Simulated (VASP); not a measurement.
Output of a VASP run:

**OUTCAR**
```
 ion  position               nearest neighbor table
   1  0.000  0.000  0.000-   2 2.78   2 2.78   2 2.78   2 2.78   2 2.78   2 2.78
   2  0.500  0.500  0.500-   1 2.78   1 2.78   1 2.78   1 2.78   1 2.78   1 2.78
  LATTYP: Found a face centered cubic cell.
 ALAT       =     5.5692000000
 Subroutine PRICEL returns:
 Original cell was already a primitive cell.
 Subroutine GETGRP returns: Found 48 space group operations
The static configuration has the point symmetry O_h .
The dynamic configuration has the point symmetry O_h .
 Subroutine INISYM returns: Found 48 space group operations
 Subroutine IBZKPT returns following result:
 Found     16 irreducible k-points:

 Following reciprocal coordinates:
            Coordinates               Weight
  0.000000  0.000000  0.000000      1.000000
  0.166667  0.000000  0.000000      8.000000
  0.333333  0.000000  0.000000      8.000000
  0.500000  0.000000  0.000000      4.000000
  0.166667  0.166667  0.000000      6.000000
  0.333333  0.166667  0.000000     24.000000
  0.500000  0.166667  0.000000     24.000000
 -0.333333  0.166667  0.000000     24.000000
 -0.166667  0.166667  0.000000     12.000000
  0.333333  0.333333  0.000000      6.000000
  0.500000  0.333333  0.000000     24.000000
 -0.333333  0.333333  0.000000     12.000000
  0.500000  0.500000  0.000000      3.000000
  0.500000  0.333333  0.166667     24.000000
 -0.333333  0.333333  0.166667     24.000000
 -0.333333  0.500000  0.166667     12.000000
   k-points           NKPTS =     16   k-points in BZ     NKDIM =     16   number of bands    NBANDS=      8
   number of dos      NEDOS =    301   number of ions     NIONS =      2
   total plane-waves  NPLWV =  21952
   dimension x,y,z NGX =    28 NGY =   28 NGZ =   28
   dimension x,y,z NGXF=    56 NGYF=   56 NGZF=   56
   ions per type =               1   1
   PREC   = accura    normal or accurate (medium, high low for compatibility)
   ISTART =      0    job   : 0-new  1-cont  2-samecut
   ICHARG =      2    charge: 1-file 2-atom 10-const
   ISPIN  =      1    spin polarized calculation?
   LNONCOLLINEAR =      F non collinear calculations
   LSORBIT =      F    spin-orbit coupling
   INIWAV =      1    electr: 0-lowe 1-rand  2-diag
   ENCUT  =  400.0 eV  29.40 Ry    5.42 a.u.   6.42  6.42  6.42*2*pi/ulx,y,z
   NELM   =    100;   NELMIN=  2; NELMDL= -5     # of ELM steps
   EDIFF  = 0.1E-05   stopping-criterion for ELM
   LREAL  =      F    real-space projection
   NLSPLINE    = F    spline interpolate recip. space projectors
   LMAXMIX     =    4 max onsite mixed and CHGCAR
   VOSKOWN=      0    Vosko Wilk Nusair interpolation
   EDIFFG = 0.1E-04   stopping-criterion for IOM
   NSW    =      0    number of steps for IOM
   NBLOCK =      1;   KBLOCK =      1    inner block; outer block
   IBRION =     -1    ionic relax: 0-MD 1-quasi-New 2-CG
   NFREE  =      0    steps in history (QN), initial steepest desc. (CG)
   ISIF   =      2    stress and relaxation
   ISYM   =      2    0-nonsym 1-usesym 2-fastsym
   TEIN   =    0.0    initial temperature
   TEBEG  =    0.0;   TEEND  =   0.0 temperature during run
   SMASS  =  -3.00    Nose mass-parameter (am)
   PSTRESS=    0.0 pullay stress
   NELECT =       8.0000    total number of electrons
   EFERMI =   0.00;   METHOD = LEGACY
   ISMEAR =     0;   SIGMA  =   0.05  broadening in eV -4-tet -1-fermi 0-gaus
   IALGO  =     38    algorithm
   LDIAG  =      T    sub-space diagonalisation (order eigenvalues)
   IMIX   =      4    mixing-type and parameters
     AMIX     =   0.40;   BMIX     =  1.00
     AMIX_MAG =   1.60;   BMIX_MAG =  1.00
     AMIN     =   0.10
   GGA     = PE    functional components
   VOSKOWN =     0    Vosko Wilk Nusair interpolation
   LHFCALC =     F    Hartree Fock is set to
   LHFONE  =     F    Hartree Fock one center treatment
   AEXX    =    0.0000 exact exchange contribution
   IVDW    =     0    specifies the selected vdW correction
   LEPSILON=     F    determine dielectric tensor
   LRPA    =     F    only Hartree local field effects (RPA)
...
```

File OSZICAR:
```
       N       E                     dE             d eps       ncg     rms          rms(c)
DAV:   1     0.209438095022E+02    0.20944E+02   -0.31261E+03   264   0.647E+02
DAV:   2    -0.687389006767E+01   -0.27818E+02   -0.25782E+02   336   0.936E+01
DAV:   3    -0.780133816587E+01   -0.92745E+00   -0.92745E+00   328   0.235E+01
DAV:   4    -0.780549391994E+01   -0.41558E-02   -0.41558E-02   384   0.174E+00
DAV:   5    -0.780549616254E+01   -0.22426E-05   -0.22426E-05   328   0.327E-02    0.290E+00
DAV:   6    -0.752299692695E+01    0.28250E+00   -0.61570E-01   272   0.359E+00    0.182E+00
DAV:   7    -0.747725937840E+01    0.45738E-01   -0.24266E-01   344   0.241E+00    0.927E-01
DAV:   8    -0.747639225280E+01    0.86713E-03   -0.10388E-02   264   0.741E-01    0.219E-01
DAV:   9    -0.747634375907E+01    0.48494E-04   -0.15472E-04   360   0.893E-02    0.132E-01
DAV:  10    -0.747636337477E+01   -0.19616E-04   -0.20418E-04   328   0.775E-02    0.289E-02
DAV:  11    -0.747635734268E+01    0.60321E-05   -0.26951E-05   320   0.254E-02    0.105E-02
DAV:  12    -0.747635750458E+01   -0.16190E-06   -0.21916E-06   256   0.875E-03
   1 F= -.74763575E+01 E0= -.74763575E+01  d E =-.943625E-11
```

**OUTCAR**
```
------------------------ aborting loop because EDIFF is reached ----------------------------------------
  FORCE on cell =-STRESS in cart. coord.  units (eV):
  Direction    XX          YY          ZZ          XY          YZ          ZX
  --------------------------------------------------------------------------------------
  Total       -0.5338383     -0.5338383     -0.5338383      0.0000000      0.0000000      0.0000000
  in kB      -19.8062303    -19.8062303    -19.8062303      0.0000000      0.0000000      0.0000000
  external PRESSURE =     -19.8062303 kB  Pullay stress =       0.0000000 kB
  volume of cell :       43.18
      direct lattice vectors                 reciprocal lattice vectors
     0.000000000  2.784600000  2.784600000    -0.179559003  0.179559003  0.179559003
     2.784600000  0.000000000  2.784600000     0.179559003 -0.179559003  0.179559003
     2.784600000  2.784600000  0.000000000     0.179559003  0.179559003 -0.179559003
 POSITION                                       TOTAL-FORCE (eV/Angst)
 -----------------------------------------------------------------------------------
      0.00000      0.00000      0.00000         0.000000      0.000000      0.000000
      2.78460      2.78460      2.78460        -0.000000     -0.000000     -0.000000
 -----------------------------------------------------------------------------------
    total drift:                                0.000000      0.000000      0.000000
  FREE ENERGIE OF THE ION-ELECTRON SYSTEM (eV)
  ---------------------------------------------------
  free  energy   TOTEN  =        -7.4763575046 eV

  energy  without entropy=       -7.4763575046  energy(sigma->0) =       -7.47635750
```
(Selected blocks of OUTCAR.)

**POSCAR**
```
MgSe
1
    0.0000000000     2.7846000000     2.7846000000
    2.7846000000     0.0000000000     2.7846000000
    2.7846000000     2.7846000000     0.0000000000
Mg Se
1 1
Direct
  0.0000000000   0.0000000000   0.0000000000
  0.5000000000   0.5000000000   0.5000000000
```

Problem. Reconstruct the remaining input files.

Solution. This is not unique; one that fits is the input of the run itself, PBE GGA, plane waves, VASP's PBE PAW potentials (set 64).

File KPOINTS:
```
Automatic mesh
0
gamma
  6 6 6
```

**INCAR**
```
! general
SYSTEM  = MgSe
PREC    = Accurate
ENCUT   = 400
LREAL   = .FALSE.
LASPH   = .TRUE.

! electronic loop
EDIFF   = 1E-6
NELM    = 100
ALGO    = Normal
LMAXMIX = 4

! smearing
ISMEAR  = 0
SIGMA   = 0.05

! functional
GGA     = PE

! ions
ISIF    = 2

! output
LWAVE   = .FALSE.
LCHARG  = .FALSE.
```

POTCAR, in this order: Mg Se (PBE.64 set). Program: vasp_std.

The compound is MgSe in the rock salt structure. The cell was not relaxed at this level.
